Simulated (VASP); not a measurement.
Calculation: PBE GGA, VASP's PBE PAW potentials (set 64) (plane waves; VASP).

VASP input:

**INCAR**
```
ALGO = Normal
EDIFF = 1E-6
ENCUT = 400
GGA = PE
ISIF = 2
ISMEAR = 1
LASPH = T
LCHARG = F
LMAXMIX = 4
LREAL = F
LWAVE = F
NELM = 100
PREC = Accurate
SIGMA = 0.1
SYSTEM = Pb
```

### POSCAR
```
Pb
1
    0.0000000000     2.4730740000     2.4916500000
    2.4769400000     0.0000000000     2.4916500000
    2.4769400000     2.4730740000     0.0000000000
Pb
1
Direct
  0.0000000000   0.0000000000   0.0000000000
```

KPOINTS:
```
kpoints
0
G
11 11 11
```

POTCAR, in this order: Pb_d (PBE.64 set). Program: vasp_std.

What VASP printed:

**OUTCAR**
```
 ion  position               nearest neighbor table
   1  0.000  0.000  0.000-
  LATTYP: Found a face centered orthorhombic cell.
 ALAT       =     4.9461480000
 B/A-ratio  =     1.0015632367
 C/A-ratio  =     1.0075112997
 Subroutine PRICEL returns:
 Original cell was already a primitive cell.
 Subroutine GETGRP returns: Found  8 space group operations
The static configuration has the point symmetry D_2h.
The dynamic configuration has the point symmetry D_2h.
 Subroutine INISYM returns: Found  8 space group operations
 Subroutine IBZKPT returns following result:
 Found    216 irreducible k-points:

 Following reciprocal coordinates:
            Coordinates               Weight
  0.000000  0.000000  0.000000      1.000000
  0.090909  0.000000  0.000000      8.000000
  0.181818 -0.000000 -0.000000      8.000000
  0.272727  0.000000 -0.000000      8.000000
  0.363636  0.000000 -0.000000      8.000000
  0.454545  0.000000 -0.000000      8.000000
  0.090909  0.090909  0.000000      2.000000
  0.181818  0.090909 -0.000000      8.000000
...
```

### OSZICAR
```
       N       E                     dE             d eps       ncg     rms          rms(c)
DAV:   1     0.947195944231E+02    0.94720E+02   -0.63988E+03  4841   0.123E+03
DAV:   2     0.740596789806E+00   -0.93979E+02   -0.92103E+02  4896   0.303E+02
DAV:   3    -0.347063867667E+01   -0.42112E+01   -0.41933E+01  5527   0.765E+01
DAV:   4    -0.356570245710E+01   -0.95064E-01   -0.95045E-01  5762   0.125E+01
DAV:   5    -0.356976719740E+01   -0.40647E-02   -0.40646E-02  5987   0.230E+00    0.524E-01
DAV:   6    -0.356062913991E+01    0.91381E-02   -0.14863E-02  5791   0.235E+00    0.263E-01
DAV:   7    -0.355846127012E+01    0.21679E-02   -0.66148E-03  5676   0.147E+00    0.899E-02
DAV:   8    -0.355840997072E+01    0.51299E-04   -0.38937E-04  5543   0.375E-01    0.101E-02
DAV:   9    -0.355840681102E+01    0.31597E-05   -0.10690E-05  6337   0.610E-02    0.499E-03
DAV:  10    -0.355840557554E+01    0.12355E-05   -0.91456E-07  3108   0.103E-02    0.465E-04
DAV:  11    -0.355840566719E+01   -0.91653E-07   -0.16401E-07  2697   0.886E-03
   1 F= -.35584057E+01 E0= -.35583793E+01  d E =-.792214E-04
```

File OUTCAR:
```
------------------------ aborting loop because EDIFF is reached ----------------------------------------
  FORCE on cell =-STRESS in cart. coord.  units (eV):
  Direction    XX          YY          ZZ          XY          YZ          ZX
  --------------------------------------------------------------------------------------
  Total        0.3630052      0.3759963      0.3179670      0.0000000      0.0000000      0.0000000
  in kB       19.0525811     19.7344267     16.6887206      0.0000000      0.0000000      0.0000000
  external PRESSURE =      18.4919095 kB  Pullay stress =       0.0000000 kB
  volume of cell :       30.53
      direct lattice vectors                 reciprocal lattice vectors
     0.000000000  2.473074000  2.491650000    -0.201861975  0.202177533  0.200670239
     2.476940000  0.000000000  2.491650000     0.201861975 -0.202177533  0.200670239
     2.476940000  2.473074000  0.000000000     0.201861975  0.202177533 -0.200670239
 POSITION                                       TOTAL-FORCE (eV/Angst)
 -----------------------------------------------------------------------------------
      0.00000      0.00000      0.00000         0.000000     -0.000000      0.000000
 -----------------------------------------------------------------------------------
    total drift:                               -0.000000      0.000000     -0.000000
  FREE ENERGIE OF THE ION-ELECTRON SYSTEM (eV)
  ---------------------------------------------------
  free  energy   TOTEN  =        -3.5584056672 eV

  energy  without entropy=       -3.5583264458  energy(sigma->0) =       -3.55837926
```
(Selected blocks of OUTCAR.)

The compound is Pb in the fcc structure. The cell was not relaxed at this level, and the lattice is slightly strained from cubic to face-centred orthorhombic.
